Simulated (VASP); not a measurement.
VASP runs on GeRh (a trial cell in the CsCl structure, space group Pm-3m) share one base input (PBE GGA, plane waves, VASP's PBE PAW potentials (set 64)) and change the settings named in each case.

### POSCAR
```
GeRh
1
    3.0480010000     0.0000000000     0.0000000000
    0.0000000000     3.0480010000     0.0000000000
    0.0000000000     0.0000000000     3.0480010000
Rh Ge
1 1
Direct
  0.0000000000   0.0000000000   0.0000000000
  0.5000000000   0.5000000000   0.5000000000
```

INCAR:
```
! general
SYSTEM  = GeRh
PREC    = Accurate
ENCUT   = 400   ! plane-wave cut-off (eV)
LREAL   = .False.   ! projection in real space or not
LASPH   = .True.   ! aspherical one-centre terms

! electronic loop
EDIFF   = 1E-6
NELM    = 100
ALGO    = Normal   ! blocked Davidson
LMAXMIX = 4   ! l cut-off of mixed one-centre charges

! smearing
ISMEAR  = 1
SIGMA   = 0.1

! functional
GGA     = PE   ! PBE

! ions
ISIF    = 2   ! forces and stress, cell fixed

! output
LWAVE   = .False.
LCHARG  = .False.
```

### KPOINTS
```
kpoints
0
Gamma
11 11 11
```

POTCAR, in this order: Rh_pv Ge_d (PBE.64 set). Program: vasp_std.

```csv
change,P (GPa),electronic steps
base run,4.59,13
"AMIX = 0.2, BMIX = 1.0, IMIX = 4",4.73,(withheld)
"AMIX = 0.05, BMIX = 1.0, IMIX = 1",5.53,90
"AMIX = 0.1, BMIX = 3.0, IMIX = 1",4.59,85
"AMIX = 0.6, BMIX = 1.0, IMIX = 1 (crashed)",-,50
"AMIX = 0.2, BMIX = 0.0001, IMIX = 4",4.58,13
```

Q: What belongs in the gap?

A: 
- AMIX = 0.2, BMIX = 1.0, IMIX = 4, electronic steps: 13

Mixing changes the path to self-consistency, not the converged pressure. The finished runs all reach the same free energy (−12.331 eV); the spread in P, 4.58 to 5.53 GPa, is leftover error in the density, since EDIFF tests the energy and the stress converges more slowly.

The structure was generated: GeRh was put into the CsCl type (Pm-3m), which need not be its known phase. The cell was not relaxed at this level. The electron count is odd and the run is not spin-polarised, which forces a metal.
